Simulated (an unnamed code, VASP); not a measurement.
**YbCr2 in VASP and in the unnamed code**

```xyz
3
Lattice="3.6509 0.0000 0.0000 -1.8254 3.1617 0.0000 0.0000 0.0000 4.5505" Properties=species:S:1:pos:R:3 pbc="T T T"
Yb    0.0000    0.0000    0.0000
Cr    1.8254    1.0539    2.2752
Cr    0.0000    2.1078    2.2752
```

Change from the starting cell: species swapped into the BaSi2 type (P6/mmm, No. 191).

Alike in both runs: task single point; functional PBE; k mesh 6 × 6 × 4; occupations gaussian, width 0.1 eV; collinear spin.

|  | VASP | unnamed code |
| --- | --- | --- |
| version | VASP 6.6.1 | unnamed code |
| potentials or method | VASP PAW PBE potentials, release 64 (Yb, Cr_pv) | scalar-relativistic, plane waves, PAW |
| plane-wave cutoff (eV) | 520 | 420 |
| valence electrons in the cell | 48 | 52 |

|  | VASP | unnamed code | unnamed code less VASP |
| --- | --- | --- | --- |
| gap on the k mesh at the Fermi level (eV) | none | none | - |
| pressure (GPa) | 2.7 | 5.2 | +2.51 |
| largest component of the traceless stress (GPa) | 0.93 | 1.33 | +0.401 |
| net moment per atom (μB) | 0.04 | 0.01 | -0.030 |
| size of the moment on the site where the two differ most (μB) | 0.11 | 0.03 | -0.079 |

Site moments also hang on the region over which each program counts them. A gap of «none» marks a metal or a gap that the smearing closes. The functional is the same, so the differences come from potentials, cutoffs and numerics. The two sets of potentials don't hold the same shells in valence. The unnamed code warned: «seeded_moment_not_kept».

Caveats: spin-orbit coupling is left out, which moves the levels of the heavy elements; without U or exact exchange the f levels are misplaced, which can close gaps and shift moments and volumes. The state reached can hang on the start; a lower one may exist.

Run times:

- unnamed code: 17 s of wall time on 1 thread of an Intel Xeon Platinum 8375C (Ice Lake), started by `dft run input.yaml --threads 1 --pin off --max-ram 2560MiB --backend cpu --events-out ev --progress --plain --runs-dir out`.

Each time is that of a single run on a host shared with other jobs, which can slow it. A time includes anything else that the run computed. The unnamed code was a development build. These times show the scale of the cost.
